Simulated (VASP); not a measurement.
Method: PBE GGA, VASP's PBE PAW potentials (set 64) (plane waves; VASP 6.6.1).

The input files of a VASP run:

### INCAR
```
! general
SYSTEM   =  RhAl
PREC     =  Accurate
ENCUT    =  400
LREAL    =  .FALSE.
LASPH    =  .TRUE.
ICHARG   =  11

! electronic loop
EDIFF    =  1E-7
NELM     =  100
ALGO     =  Normal
LMAXMIX  =  4

! smearing
ISMEAR   =  0
SIGMA    =  0.05

! functional
GGA      =  PE

! output
LWAVE    =  .FALSE.
LCHARG   =  .FALSE.
LORBIT   =  11
```

File KPOINTS:
```
k-points along high-symmetry lines
15
Line-mode
Reciprocal
  0.000000   0.000000   0.000000 ! GAMMA
  0.500000   0.000000   0.500000 ! X

  0.500000   0.000000   0.500000 ! X
  0.625000   0.250000   0.625000 ! U

  0.375000   0.375000   0.750000 ! K
  0.000000   0.000000   0.000000 ! GAMMA

  0.000000   0.000000   0.000000 ! GAMMA
  0.500000   0.500000   0.500000 ! L

  0.500000   0.500000   0.500000 ! L
  0.500000   0.250000   0.750000 ! W

  0.500000   0.250000   0.750000 ! W
  0.500000   0.000000   0.500000 ! X
```

File POSCAR:
```
RhAl
1.0
  0.0000000000   2.4968388409   2.4968388409
  2.4968388409   0.0000000000   2.4968388409
  2.4968388409   2.4968388409   0.0000000000
Rh Al
1 1
direct
  0.0000000000   0.0000000000   0.0000000000
  0.5000000000   0.5000000000   0.5000000000
```

POTCAR, in this order: Rh_pv Al (PBE.64 set). Program: vasp_std. Read from the step before: CHGCAR.

The run wrote:

**OUTCAR**
```
 ion  position               nearest neighbor table
   1  0.000  0.000  0.000-   2 2.50   2 2.50   2 2.50   2 2.50   2 2.50   2 2.50
   2  0.500  0.500  0.500-   1 2.50   1 2.50   1 2.50   1 2.50   1 2.50   1 2.50
  LATTYP: Found a face centered cubic cell.
 ALAT       =     4.9936776818
 Subroutine PRICEL returns:
 Original cell was already a primitive cell.
 Subroutine GETGRP returns: Found 48 space group operations
The static configuration has the point symmetry O_h .
The dynamic configuration has the point symmetry O_h .
 Subroutine INISYM returns: Found 48 space group operations
   k-points           NKPTS =     90   k-points in BZ     NKDIM =     90   number of bands    NBANDS=     13
   number of dos      NEDOS =    301   number of ions     NIONS =      2
   total plane-waves  NPLWV =  13824
   dimension x,y,z NGX =    24 NGY =   24 NGZ =   24
   dimension x,y,z NGXF=    48 NGYF=   48 NGZF=   48
   ions per type =               1   1
   PREC   = accura    normal or accurate (medium, high low for compatibility)
   ISTART =      0    job   : 0-new  1-cont  2-samecut
   ICHARG =     11    charge: 1-file 2-atom 10-const
   ISPIN  =      1    spin polarized calculation?
   LNONCOLLINEAR =      F non collinear calculations
   LSORBIT =      F    spin-orbit coupling
   INIWAV =      1    electr: 0-lowe 1-rand  2-diag
   ENCUT  =  400.0 eV  29.40 Ry    5.42 a.u.   5.76  5.76  5.76*2*pi/ulx,y,z
   NELM   =    100;   NELMIN=  2; NELMDL= -5     # of ELM steps
   EDIFF  = 0.1E-06   stopping-criterion for ELM
   LREAL  =      F    real-space projection
   NLSPLINE    = F    spline interpolate recip. space projectors
   LMAXMIX     =    4 max onsite mixed and CHGCAR
   VOSKOWN=      0    Vosko Wilk Nusair interpolation
   EDIFFG = 0.1E-05   stopping-criterion for IOM
   NSW    =      0    number of steps for IOM
   NBLOCK =      1;   KBLOCK =      1    inner block; outer block
   IBRION =     -1    ionic relax: 0-MD 1-quasi-New 2-CG
   NFREE  =      0    steps in history (QN), initial steepest desc. (CG)
   ISIF   =      2    stress and relaxation
   ISYM   =      2    0-nonsym 1-usesym 2-fastsym
   TEIN   =    0.0    initial temperature
   TEBEG  =    0.0;   TEEND  =   0.0 temperature during run
   SMASS  =  -3.00    Nose mass-parameter (am)
   PSTRESS=    0.0 pullay stress
   NELECT =      18.0000    total number of electrons
   EFERMI =   0.00;   METHOD = LEGACY
   ISMEAR =     0;   SIGMA  =   0.05  broadening in eV -4-tet -1-fermi 0-gaus
   IALGO  =     38    algorithm
   LDIAG  =      T    sub-space diagonalisation (order eigenvalues)
   IMIX   =      4    mixing-type and parameters
     AMIX     =   0.40;   BMIX     =  1.00
     AMIX_MAG =   1.60;   BMIX_MAG =  1.00
     AMIN     =   0.10
   GGA     = PE    functional components
   VOSKOWN =     0    Vosko Wilk Nusair interpolation
   LHFCALC =     F    Hartree Fock is set to
   LHFONE  =     F    Hartree Fock one center treatment
   AEXX    =    0.0000 exact exchange contribution
   IVDW    =     0    specifies the selected vdW correction
   LEPSILON=     F    determine dielectric tensor
   LRPA    =     F    only Hartree local field effects (RPA)
  energy-cutoff  :      400.00
  volume of cell :       31.13
      direct lattice vectors                 reciprocal lattice vectors
     0.000000000  2.496838841  2.496838841    -0.200253213  0.200253213  0.200253213
     2.496838841  0.000000000  2.496838841     0.200253213 -0.200253213  0.200253213
     2.496838841  2.496838841  0.000000000     0.200253213  0.200253213 -0.200253213
 k-point     1 :   0.0000 0.0000 0.0000  plane waves:     537
 k-point     2 :   0.0357 0.0000 0.0357  plane waves:     541
 k-point     3 :   0.0714 0.0000 0.0714  plane waves:     557
 k-point     4 :   0.1071 0.0000 0.1071  plane waves:     556
 k-point     5 :   0.1429 0.0000 0.1429  plane waves:     564
 k-point     6 :   0.1786 0.0000 0.1786  plane waves:     564
 k-point     7 :   0.2143 0.0000 0.2143  plane waves:     568
 k-point     8 :   0.2500 0.0000 0.2500  plane waves:     576
 k-point     9 :   0.2857 0.0000 0.2857  plane waves:     568
 k-point    10 :   0.3214 0.0000 0.3214  plane waves:     568
...
```

File OSZICAR:
```
       N       E                     dE             d eps       ncg     rms          rms(c)
DAV:   1     0.917077138881E+02    0.91708E+02   -0.96822E+03  2721   0.110E+03
DAV:   2    -0.958670065143E+01   -0.10129E+03   -0.96368E+02  2575   0.291E+02
DAV:   3    -0.112231752209E+02   -0.16365E+01   -0.16259E+01  2790   0.403E+01
DAV:   4    -0.112368849619E+02   -0.13710E-01   -0.13708E-01  2685   0.391E+00
DAV:   5    -0.112371454988E+02   -0.26054E-03   -0.26054E-03  2875   0.536E-01
DAV:   6    -0.112371524603E+02   -0.69615E-05   -0.69607E-05  2818   0.830E-02
DAV:   7    -0.112371526797E+02   -0.21945E-06   -0.22049E-06  2835   0.146E-02
DAV:   8    -0.112371526869E+02   -0.71700E-08   -0.68206E-08  2166   0.257E-03
   1 F= -.11237153E+02 E0= -.11236293E+02  d E =-.171927E-02
```

OUTCAR:
```
 val. band max:        9.1052478104   @ k =   0.5000   0.1786   0.6786

 cond. band min:       9.1211629615   @ k =   0.5982   0.1964   0.5982



 k-point     1 :       0.0000    0.0000    0.0000
  band No.  band energies     occupation
      1     -36.9663      2.00000
      2     -36.9663      2.00000
      3     -36.9663      2.00000
      4      -0.2918      2.00000
      5       6.3104      2.00000
      6       6.3104      2.00000
      7       6.3104      2.00000
      8       6.4901      2.00000
      9       6.4901      2.00000
     10      15.2437      0.00000
     11      15.2437      0.00000
     12      15.2437      0.00000
     13      19.1017      0.00000

 k-point     2 :       0.0357    0.0000    0.0357
  band No.  band energies     occupation
      1     -36.9670      2.00000
      2     -36.9665      2.00000
      3     -36.9665      2.00000
      4      -0.2580      2.00000
      5       6.2927      2.00000
      6       6.3217      2.00000
      7       6.3217      2.00000
      8       6.4613      2.00000
      9       6.4972      2.00000
     10      15.2135      0.00000
     11      15.2135      0.00000
     12      15.2444      0.00000
     13      19.0462      0.00000

 k-point     3 :       0.0714    0.0000    0.0714
  band No.  band energies     occupation
      1     -36.9690      2.00000
      2     -36.9674      2.00000
      3     -36.9674      2.00000
      4      -0.1570      2.00000
      5       6.2410      2.00000
      6       6.3558      2.00000
      7       6.3558      2.00000
      8       6.3777      2.00000
      9       6.5181      2.00000
     10      15.1183      0.00000
     11      15.1183      0.00000
     12      15.2498      0.00000
     13      18.9103      0.00000

 k-point     4 :       0.1071    0.0000    0.1071
  band No.  band energies     occupation
      1     -36.9714      2.00000
      2     -36.9684      2.00000
      3     -36.9684      2.00000
      4       0.0092      2.00000
...
```

The density is held fixed in this step, so its total energy and stress have no physical meaning. The crystal is a metal in this structure: the "val. band max" and "cond. band min" in the log are only the filled and empty states nearest the Fermi level on this path, and their difference is no band gap.

The structure was generated: RhAl was put into the rock salt type (Fm-3m), which need not be its known phase. It was relaxed first, which changed the volume by -32 %.
